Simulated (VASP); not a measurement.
```yaml
crystal:
  lattice:
    - [4.12641, 0.00000, 0.00000]
    - [0.00000, 4.12641, 0.00000]
    - [0.00000, 0.00000, 4.12641]
  atoms:
    - { symbol: Ca, position: [0.00000, 0.00000, 0.00000] }
    - { symbol: B, position: [0.79902, 0.50000, 0.50000] }
    - { symbol: B, position: [0.50000, 0.20098, 0.50000] }
    - { symbol: B, position: [0.50000, 0.79902, 0.50000] }
    - { symbol: B, position: [0.20098, 0.50000, 0.50000] }
    - { symbol: B, position: [0.50000, 0.50000, 0.79902] }
    - { symbol: B, position: [0.50000, 0.50000, 0.20098] }
```

Computed with PBEsol GGA, VASP's PBE PAW potentials (set 64) (plane waves; VASP 6.6.1). Numerical set-up: 600 eV cut-off, 8×8×8 Γ-centred mesh, Gaussian smearing of 0.050 eV, potentials Ca_sv B.

Each row applies one change to this cell, which was relaxed at other settings and keeps the small stress and the forces of the first row. The ions are not relaxed in that row but are in all the others, so the negative ΔE at ±0.5 % and the initial jumps in normal stress and gap come from the boron atoms settling, not from the shear; at a fixed cut-off the stress holds a Pulay part, so it need not integrate to ΔE exactly. Stress is in GPa, positive when the cell is compressed; gaps are those on the k-mesh, and values this small do not establish a true gap, since the mesh can miss a band crossing.

| change | ΔE (meV/atom) | σxx | σyy | σzz | largest shear component, with its sign (GPa) | largest force (eV/Å) | gap (eV) |
|---|---|---|---|---|---|---|---|
| none | 0.0 | 0.22 | 0.22 | 0.22 | 0.00 | 0.128 | 0.03 |
| shear strain γ_xy = +0.5 % with the ions relaxed | -0.1 | 0.36 | 0.36 | 0.36 | -0.18 | 0.005 | 0.06 |
| shear strain γ_xy = -0.5 % with the ions relaxed | -0.1 | 0.36 | 0.36 | 0.36 | 0.18 | 0.005 | 0.06 |
| shear strain γ_xy = +1.0 % with the ions relaxed | 0.0 | 0.37 | 0.37 | 0.37 | -0.39 | 0.000 | 0.07 |
| shear strain γ_xy = -1.0 % with the ions relaxed | 0.0 | 0.37 | 0.37 | 0.37 | 0.39 | 0.000 | 0.07 |
| shear strain γ_xy = +1.5 % with the ions relaxed | 0.2 | 0.37 | 0.37 | 0.37 | -0.59 | 0.001 | 0.07 |
| shear strain γ_xy = -1.5 % with the ions relaxed | 0.2 | 0.37 | 0.37 | 0.37 | 0.59 | 0.001 | 0.07 |
| shear strain γ_xy = +2.0 % with the ions relaxed | 0.4 | 0.38 | 0.38 | 0.38 | -0.79 | 0.001 | 0.06 |
| shear strain γ_xy = -2.0 % with the ions relaxed | 0.4 | 0.38 | 0.38 | 0.38 | 0.79 | 0.001 | 0.06 |
| shear strain γ_xy = +2.5 % with the ions relaxed | 0.7 | 0.38 | 0.38 | 0.38 | -0.99 | 0.002 | 0.06 |
| shear strain γ_xy = -2.5 % with the ions relaxed | 0.7 | 0.38 | 0.38 | 0.38 | 0.99 | 0.002 | 0.06 |
| shear strain γ_xy = +3.0 % with the ions relaxed | 1.0 | 0.39 | 0.39 | 0.39 | -1.19 | 0.004 | 0.06 |
| shear strain γ_xy = -3.0 % with the ions relaxed | 1.0 | 0.39 | 0.39 | 0.39 | 1.19 | 0.004 | 0.06 |

Failed runs are left out, and for metals the shear rows, which the mesh's noise covers.

The compound is CaB6 in the cab6 structure.
